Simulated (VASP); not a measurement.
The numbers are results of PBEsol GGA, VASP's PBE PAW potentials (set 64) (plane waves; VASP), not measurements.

Input for VASP

**INCAR**
```
SYSTEM=Be2C
PREC=Accurate; ENCUT=520; LREAL=.False.
LASPH=.True.; ICHARG=11
EDIFF=1E-7; NELM=100; ALGO=Normal
ISMEAR=0; SIGMA=0.05
GGA=PS
LWAVE=.False.; LCHARG=.False.; LORBIT=11
```

POSCAR:
```
Be2C
1
   -0.0000000000     2.1577635631     2.1577635631
    2.1577635631    -0.0000000000     2.1577635631
    2.1577635631     2.1577635631    -0.0000000000
Be C
2 1
Direct
  0.2500000000   0.2500000000   0.2500000000
  0.7500000000   0.7500000000   0.7500000000
  0.0000000000   0.0000000000   0.0000000000
```

### KPOINTS
```
k-points along high-symmetry lines
15
Line-mode
Reciprocal
  0.000000   0.000000   0.000000 ! GAMMA
  0.500000   0.000000   0.500000 ! X

  0.500000   0.000000   0.500000 ! X
  0.625000   0.250000   0.625000 ! U

  0.375000   0.375000   0.750000 ! K
  0.000000   0.000000   0.000000 ! GAMMA

  0.000000   0.000000   0.000000 ! GAMMA
  0.500000   0.500000   0.500000 ! L

  0.500000   0.500000   0.500000 ! L
  0.500000   0.250000   0.750000 ! W

  0.500000   0.250000   0.750000 ! W
  0.500000   0.000000   0.500000 ! X
```

POTCAR, in this order: Be C (PBE.64 set). Program: vasp_std. Read from the step before: CHGCAR.

Output

OSZICAR:
```
       N       E                     dE             d eps       ncg     rms          rms(c)
DAV:   1     0.527604095919E+01    0.52760E+01   -0.41790E+03  1440   0.911E+02
DAV:   2    -0.161014957879E+02   -0.21378E+02   -0.20477E+02  2192   0.122E+02
DAV:   3    -0.165381390892E+02   -0.43664E+00   -0.41400E+00  1864   0.167E+01
DAV:   4    -0.165397363593E+02   -0.15973E-02   -0.15973E-02  2168   0.110E+00
DAV:   5    -0.165397416725E+02   -0.53132E-05   -0.53132E-05  1888   0.326E-02
DAV:   6    -0.165397417540E+02   -0.81502E-07   -0.81502E-07  2216   0.288E-03
   1 F= -.16539742E+02 E0= -.16539742E+02  d E =-.712493E-16
```

File OUTCAR:
```
 val. band max:        7.7860925914   @ k =   0.0000   0.0000   0.0000

 cond. band min:       8.8500276739   @ k =   0.5000   0.0000   0.5000



 k-point     1 :       0.0000    0.0000    0.0000
  band No.  band energies     occupation
      1      -7.3180      2.00000
      2       7.7861      2.00000
      3       7.7861      2.00000
      4       7.7861      2.00000
      5      11.8883      0.00000
      6      11.8883      0.00000
      7      11.8883      0.00000
      8      14.5974      0.00000

 k-point     2 :       0.0357    0.0000    0.0357
  band No.  band energies     occupation
      1      -7.2907      2.00000
      2       7.6326      2.00000
      3       7.6326      2.00000
      4       7.6892      2.00000
      5      11.9080      0.00000
      6      12.0688      0.00000
      7      12.0688      0.00000
      8      14.6538      0.00000

 k-point     3 :       0.0714    0.0000    0.0714
  band No.  band energies     occupation
      1      -7.2087      2.00000
      2       7.2398      2.00000
      3       7.2398      2.00000
      4       7.4152      2.00000
      5      11.9661      0.00000
      6      12.5413      0.00000
      7      12.5413      0.00000
      8      14.7637      0.00000

 k-point     4 :       0.1071    0.0000    0.1071
  band No.  band energies     occupation
      1      -7.0727      2.00000
      2       6.7254      2.00000
      3       6.7254      2.00000
      4       7.0024      2.00000
      5      12.0604      0.00000
      6      13.1858      0.00000
      7      13.1858      0.00000
      8      14.7388      0.00000

 k-point     5 :       0.1429    0.0000    0.1429
  band No.  band energies     occupation
      1      -6.8838      2.00000
      2       6.1712      2.00000
      3       6.1712      2.00000
      4       6.4909      2.00000
      5      12.1869      0.00000
      6      13.9178      0.00000
      7      13.9178      0.00000
      8      14.3408      0.00000
...
```

The density is held fixed in this step, so its total energy and stress have no physical meaning.

The compound is Be2C in the antifluorite structure. It was relaxed first.
